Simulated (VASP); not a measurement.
Method: PBE GGA, VASP's PBE PAW potentials (set 64) (plane waves; VASP).

Input for VASP

**INCAR**
```
SYSTEM = Ni3Si
PREC = Accurate; ENCUT = 480; LREAL = .False.
LASPH = .True.
EDIFF = 1E-7; NELM = 100; ALGO = Normal
LMAXMIX = 4
ISMEAR = 1; SIGMA = 0.1
GGA = PE
ISIF = 2
LWAVE = .False.; LCHARG = .False.
```

KPOINTS:
```
Automatic mesh
0
gamma
 8 8 8
0 0 0
```

**POSCAR**
```
Ni3Si
1
    3.5035675767     0.0000000000     0.0000000000
    0.0000000000     3.5035675767     0.0000000000
    0.0000000000     0.0000000000     3.5035675767
Si Ni
1 3
Direct
  0.0000000000   0.0000000000   0.0000000000
  0.0142711676   0.5000000000   0.5000000000
  0.5000000000   0.0000000000   0.5000000000
  0.5000000000   0.5000000000   0.0000000000
```

POTCAR, in this order: Si Ni (PBE.64 set). Program: vasp_std.

The run wrote:

**OSZICAR**
```
       N       E                     dE             d eps       ncg     rms          rms(c)
DAV:   1     0.194737210087E+03    0.19474E+03   -0.15053E+04  3158   0.204E+03
DAV:   2    -0.166881237788E+02   -0.21143E+03   -0.20388E+03  3150   0.362E+02
DAV:   3    -0.271349805344E+02   -0.10447E+02   -0.10009E+02  3499   0.107E+02
DAV:   4    -0.273761526827E+02   -0.24117E+00   -0.23961E+00  3665   0.146E+01
DAV:   5    -0.273847543564E+02   -0.86017E-02   -0.85996E-02  3776   0.263E+00    0.196E+01
DAV:   6    -0.271950454824E+02    0.18971E+00   -0.55730E+01  3627   0.122E+02    0.170E+01
DAV:   7    -0.237241268361E+02    0.34709E+01   -0.16341E+01  3501   0.674E+01    0.410E+00
DAV:   8    -0.236828649133E+02    0.41262E-01   -0.69146E-01  3313   0.676E+00    0.148E+00
DAV:   9    -0.236774878830E+02    0.53770E-02   -0.78808E-02  4330   0.849E+00    0.142E+00
DAV:  10    -0.236643090929E+02    0.13179E-01   -0.30724E-02  4187   0.658E+00    0.510E-01
DAV:  11    -0.236625658070E+02    0.17433E-02   -0.50026E-03  4440   0.763E-01    0.199E-01
DAV:  12    -0.236624082548E+02    0.15755E-03   -0.87424E-04  4652   0.840E-01    0.715E-02
DAV:  13    -0.236623820570E+02    0.26198E-04   -0.13796E-04  4706   0.343E-01    0.168E-02
DAV:  14    -0.236623789820E+02    0.30750E-05   -0.13249E-05  4044   0.482E-02    0.613E-03
DAV:  15    -0.236623785897E+02    0.39226E-06   -0.17205E-06  4108   0.225E-02    0.178E-03
DAV:  16    -0.236623782209E+02    0.36880E-06   -0.12142E-07  2114   0.552E-03    0.459E-04
DAV:  17    -0.236623781496E+02    0.71305E-07   -0.34733E-08  1885   0.185E-03
   1 F= -.23662378E+02 E0= -.23662854E+02  d E =0.142728E-02
```

### OUTCAR
```
------------------------ aborting loop because EDIFF is reached ----------------------------------------
  FORCE on cell =-STRESS in cart. coord.  units (eV):
  Direction    XX          YY          ZZ          XY          YZ          ZX
  --------------------------------------------------------------------------------------
  Total        0.1761412      0.1702083      0.1702083      0.0000000      0.0000000      0.0000000
  in kB        6.5620572      6.3410316      6.3410316      0.0000000      0.0000000      0.0000000
  external PRESSURE =       6.4147068 kB  Pullay stress =       0.0000000 kB
  volume of cell :       43.01
      direct lattice vectors                 reciprocal lattice vectors
     3.503567577  0.000000000  0.000000000     0.285423352  0.000000000  0.000000000
     0.000000000  3.503567577  0.000000000     0.000000000  0.285423352  0.000000000
     0.000000000  0.000000000  3.503567577     0.000000000  0.000000000  0.285423352
 POSITION                                       TOTAL-FORCE (eV/Angst)
 -----------------------------------------------------------------------------------
      0.00000      0.00000      0.00000        -0.023554     -0.000000      0.000000
      0.05000      1.75178      1.75178        -0.627768      0.000000     -0.000000
      1.75178      0.00000      1.75178         0.325661     -0.000000      0.000000
      1.75178      1.75178      0.00000         0.325661     -0.000000      0.000000
 -----------------------------------------------------------------------------------
    total drift:                                0.000022      0.000000     -0.000007
  FREE ENERGIE OF THE ION-ELECTRON SYSTEM (eV)
  ---------------------------------------------------
  free  energy   TOTEN  =       -23.6623781496 eV

  energy  without entropy=      -23.6638054310  energy(sigma->0) =      -23.66285391
```
(Selected blocks of OUTCAR.)

The compound is Ni3Si in the L1_2 structure. This cell was strained or had an atom moved on purpose. The run is not spin-polarised, so no magnetic state was tried.
